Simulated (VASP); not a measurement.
# TiBe2 (Fm-3m) in VASP: relaxation of cell and atoms with PBE

Aim: the relaxation of cell and atoms of TiBe2 with PBE.

Program: VASP 6.6.1. These are calculated values, not measurements. Logs are shortened: lines on timing, memory, paths and dates and some standing lists are left out, and cuts for length are marked.

**1. The cell of the first run**

The structure is cubic, space group Fm-3m (No. 225). The conventional cell has a = 5.534 Å, b = 5.534 Å, c = 5.534 Å, α = 90.00°, β = 90.00°, γ = 90.00°. Ti (site symmetry m-3m) has 8 Be at 2.40 Å within 3.2 Å. Within 3.2 Å of Be (site symmetry -43m) lie 4 Ti at 2.40 Å and 6 Be at 2.77 Å.

The cell was generated, and may not be a known phase.

**2. Relaxation of cell and atoms, PBE**

INCAR

```
PREC = Accurate
ENCUT = 600
EDIFF = 1E-7
ISMEAR = 0
SIGMA = 0.1
LREAL = F
LASPH = T
NELM = 120
ALGO = Normal
ISIF = 3
LWAVE = F
LCHARG = F
GGA = PE
IBRION = 2
NSW = 100
EDIFFG = -0.01
GGA_COMPAT = F
NELMIN = 4
```

KPOINTS

```
regular mesh
0
Gamma
  14 14 14
```

POSCAR

```
TiBe2
1.0
    0.0000000000      2.7671461413      2.7671461413
    2.7671461413      0.0000000000      2.7671461413
    2.7671461413      2.7671461413      0.0000000000
Ti Be
1 2
Direct
    0.5000000000      0.5000000000      0.5000000000
    0.2500000000      0.2500000000      0.2500000000
    0.7500000000      0.7500000000      0.7500000000
```

Potentials or basis: VASP PAW PBE potentials, release 64 (Ti_sv, Be).

Run with:

```
cat potpaw_PBE.64/Ti_sv/POTCAR potpaw_PBE.64/Be/POTCAR > POTCAR
mpirun -np 1 vasp_std > vasp.out
```

OUTCAR:

```text
PREC = Accurate
   ENCUT = 600
   EDIFF = 1E-7
   ISMEAR = 0
   LREAL = F
   LASPH = T
   NELM = 120
   ISIF = 3
   GGA = PE
   IBRION = 2
   NSW = 100
   EDIFFG = -0.01
   NELMIN = 4

 ion  position               nearest neighbor table
   1  0.500  0.500  0.500-   2 2.40   3 2.40   2 2.40   2 2.40   2 2.40   3 2.40   3 2.40   3 2.40

   2  0.250  0.250  0.250-   1 2.40   1 2.40   1 2.40   1 2.40
   3  0.750  0.750  0.750-   1 2.40   1 2.40   1 2.40   1 2.40

  LATTYP: Found a face centered cubic cell.
 ALAT       =     5.5342922826

  Lattice vectors:

 A1 = (   0.0000000000,   2.7671461413,   2.7671461413)
 A2 = (   2.7671461413,   0.0000000000,   2.7671461413)
 A3 = (   2.7671461413,   2.7671461413,   0.0000000000)

Analysis of symmetry for initial positions (statically):
=====================================================================
 Subroutine PRICEL returns:
 Original cell was already a primitive cell.

 Routine SETGRP: Setting up the symmetry group for a
 face centered cubic supercell.

 Subroutine GETGRP returns: Found 48 space group operations
 (whereof 48 operations were pure point group operations)
 out of a pool of 48 trial point group operations.

The static configuration has the point symmetry O_h .

Analysis of symmetry for dynamics (positions and initial velocities):
=====================================================================
 Subroutine PRICEL returns:
 Original cell was already a primitive cell.

 Routine SETGRP: Setting up the symmetry group for a
 face centered cubic supercell.

 Subroutine GETGRP returns: Found 48 space group operations
 (whereof 48 operations were pure point group operations)
 out of a pool of 48 trial point group operations.

The dynamic configuration has the point symmetry O_h .

 Subroutine INISYM returns: Found 48 space group operations
 (whereof 48 operations are pure point group operations),
 and found     1 'primitive' translations

----------------------------------------------------------------------------------------

                                     Primitive cell

  volume of cell :      42.3766

  direct lattice vectors                    reciprocal lattice vectors
     0.000000000  2.767146141  2.767146141    -0.180691577  0.180691577  0.180691577
     2.767146141  0.000000000  2.767146141     0.180691577 -0.180691577  0.180691577
     2.767146141  2.767146141  0.000000000     0.180691577  0.180691577 -0.180691577

  length of vectors
     3.913335602  3.913335602  3.913335602     0.312966992  0.312966992  0.312966992

  position of ions in fractional coordinates (direct lattice)
     0.500000000  0.500000000  0.500000000
     0.250000000  0.250000000  0.250000000
     0.750000000  0.750000000  0.750000000

  ion indices of the primitive-cell ions
   primitive index   ion index
                 1           1
                 2           2
                 3           3

----------------------------------------------------------------------------------------

 KPOINTS: regular mesh

Automatic generation of k-mesh.
 Grid dimensions read from file:
 generate k-points for:   14   14   14

 Generating k-lattice:

  Cartesian coordinates                     Fractional coordinates (reciprocal lattice)
    -0.012906541  0.012906541  0.012906541     0.071428571  0.000000000  0.000000000
     0.012906541 -0.012906541  0.012906541     0.000000000  0.071428571  0.000000000
     0.012906541  0.012906541 -0.012906541     0.000000000  0.000000000  0.071428571

  Length of vectors
     0.022354785  0.022354785  0.022354785

  Shift w.r.t. Gamma in fractional coordinates (k-lattice)
     0.000000000  0.000000000  0.000000000

 Subroutine IBZKPT returns following result:
[... 89 lines left out ...]

 number of electron      15.9999997 magnetization

 Free energy of the ion-electron system (eV)
  ---------------------------------------------------
  ext. energy  EPLUGINS =         0.00000000
  ---------------------------------------------------
  free energy    TOTEN  =       -12.83929790 eV

  energy without entropy =      -12.83150985  energy(sigma->0) =      -12.83540387

 E-fermi :   4.6104     XC(G=0):  -9.9979

 val. band max:        4.6057491230   @ k =  -0.4286   0.4286   0.0000
 cond. band min:       4.6106753786   @ k =  -0.3571   0.3571   0.0000
 fundamental gap:      0.0049262556
 Fermi energy:         4.6103624280

 k-point     1 :       0.0000    0.0000    0.0000
  band No.  band energies     occupation
      1     -51.8288      2.00000
      2     -28.1038      2.00000
      3     -28.1038      2.00000
      4     -28.1038      2.00000
      5      -2.2650      2.00000
      6       3.4072      2.00000
      7       3.4072      2.00000
      8       3.4072      2.00000
      9       6.0315      0.00000
     10       6.0315      0.00000
     11      11.5906      0.00000
     12      12.2861      0.00000
[... 333 lines left out ...]
      1     -51.8274      2.00000
      2     -28.1221      2.00000
      3     -28.1100      2.00000
      4     -28.1093      2.00000
      5      -1.2602      2.00000
      6       2.9118      2.00000
      7       3.7616      2.00000
      8       3.7995      2.00000
      9       5.1758      0.00000
     10       6.2056      0.00000
     11       8.1825      0.00000
     12       9.0896      0.00000

 [... further k-points ...]

------------------------ aborting loop because EDIFF is reached ----------------------------------------

  FORCE on cell =-STRESS in cart. coord.  units (eV):
  Direction    XX          YY          ZZ          XY          YZ          ZX
  --------------------------------------------------------------------------------------
  -------------------------------------------------------------------------------------
  Total       -0.0371006     -0.0371006     -0.0371006      0.0000000      0.0000000      0.0000000
  in kB       -1.4027008     -1.4027008     -1.4027008      0.0000000      0.0000000      0.0000000
  external PRESSURE =      -1.4027008 kB  Pullay stress =       0.0000000 kB

 VOLUME and BASIS-vectors are now :
 -----------------------------------------------------------------------------
  energy-cutoff  :      600.00
  volume of cell :       42.38
      direct lattice vectors                 reciprocal lattice vectors
     0.000000000  2.767146141  2.767146141    -0.180691577  0.180691577  0.180691577
     2.767146141  0.000000000  2.767146141     0.180691577 -0.180691577  0.180691577
     2.767146141  2.767146141  0.000000000     0.180691577  0.180691577 -0.180691577

 POSITION                                       TOTAL-FORCE (eV/Angst)
 -----------------------------------------------------------------------------------
      2.76715      2.76715      2.76715        -0.000000     -0.000000     -0.000000
      1.38357      1.38357      1.38357         0.000000      0.000000      0.000000
      4.15072      4.15072      4.15072        -0.000000     -0.000000     -0.000000
 -----------------------------------------------------------------------------------
    total drift:                               -0.000000     -0.000000      0.000000

  FREE ENERGIE OF THE ION-ELECTRON SYSTEM (eV)
  ---------------------------------------------------
  free  energy   TOTEN  =       -12.8392978978 eV

  energy  without entropy=      -12.8315098460  energy(sigma->0) =      -12.83540387

--------------------------------------- Ionic step        2  -------------------------------------------

 number of electron      15.9999997 magnetization

 Free energy of the ion-electron system (eV)
  ---------------------------------------------------
  ext. energy  EPLUGINS =         0.00000000
  ---------------------------------------------------
  free energy    TOTEN  =       -12.83933290 eV

  energy without entropy =      -12.83155783  energy(sigma->0) =      -12.83544536

 E-fermi :   4.6235     XC(G=0): -10.0046

 val. band max:        4.6195463007   @ k =  -0.4286   0.4286   0.0000
 cond. band min:       4.6247440795   @ k =  -0.3571   0.3571   0.0000
 fundamental gap:      0.0051977788
 Fermi energy:         4.6234946547

 k-point     1 :       0.0000    0.0000    0.0000
  band No.  band energies     occupation
      1     -51.8117      2.00000
      2     -28.0871      2.00000
      3     -28.0871      2.00000
      4     -28.0871      2.00000
      5      -2.2573      2.00000
      6       3.4175      2.00000
      7       3.4175      2.00000
      8       3.4175      2.00000
      9       6.0467      0.00000
     10       6.0467      0.00000
     11      11.6205      0.00000
     12      12.3086      0.00000
[... 333 lines left out ...]
      1     -51.8102      2.00000
      2     -28.1055      2.00000
      3     -28.0933      2.00000
      4     -28.0926      2.00000
      5      -1.2513      2.00000
      6       2.9229      2.00000
      7       3.7727      2.00000
      8       3.8106      2.00000
      9       5.1890      0.00000
     10       6.2213      0.00000
     11       8.2032      0.00000
     12       9.1109      0.00000

 [... further k-points ...]

------------------------ aborting loop because EDIFF is reached ----------------------------------------

  FORCE on cell =-STRESS in cart. coord.  units (eV):
  Direction    XX          YY          ZZ          XY          YZ          ZX
  --------------------------------------------------------------------------------------
  -------------------------------------------------------------------------------------
  Total       -0.0024875     -0.0024875     -0.0024875      0.0000000     -0.0000000      0.0000000
  in kB       -0.0942159     -0.0942159     -0.0942159      0.0000000     -0.0000000      0.0000000
  external PRESSURE =      -0.0942159 kB  Pullay stress =       0.0000000 kB

 VOLUME and BASIS-vectors are now :
 -----------------------------------------------------------------------------
  energy-cutoff  :      600.00
  volume of cell :       42.30
      direct lattice vectors                 reciprocal lattice vectors
    -0.000000000  2.765495234  2.765495234    -0.180799444  0.180799444  0.180799444
     2.765495234 -0.000000000  2.765495234     0.180799444 -0.180799444  0.180799444
     2.765495234  2.765495234 -0.000000000     0.180799444  0.180799444 -0.180799444

 POSITION                                       TOTAL-FORCE (eV/Angst)
 -----------------------------------------------------------------------------------
      2.76550      2.76550      2.76550        -0.000000      0.000000     -0.000000
      1.38275      1.38275      1.38275        -0.000000     -0.000000     -0.000000
      4.14824      4.14824      4.14824         0.000000      0.000000      0.000000
 -----------------------------------------------------------------------------------
    total drift:                               -0.000000     -0.000000      0.000000

  FREE ENERGIE OF THE ION-ELECTRON SYSTEM (eV)
  ---------------------------------------------------
  free  energy   TOTEN  =       -12.8393328963 eV

  energy  without entropy=      -12.8315578335  energy(sigma->0) =      -12.83544536

 reached required accuracy - stopping structural energy minimisation
```

It took 44 s on 1 thread of Intel Xeon (Emerald Rapids), shared host; peak memory 0.23 GiB.

Results:

- Free energy: -12.8393 eV
- Relaxed volume: 14.10 Å³/atom
- Relaxed cell: a = 3.911 Å, b = 3.911 Å, c = 3.911 Å, α = 60.00°, β = 60.00°, γ = 60.00°
- Space group after relaxing (to 0.1 Å): Fm-3m (No. 225)
- Energy gained by relaxing: 0.0 meV/atom
- Ionic steps: 2
- Pressure after relaxing: 0.0 GPa
- Band gap on the k mesh: zero (bands 8 and 9 overlap by 0.73 eV)

Final structure:
```
Ti Be
1.0
     0.00000    2.76550    2.76550
     2.76550    0.00000    2.76550
     2.76550    2.76550    0.00000
Ti Be
1 2
Direct
  0.50000 0.50000 0.50000
  0.25000 0.25000 0.25000
  0.75000 0.75000 0.75000
```
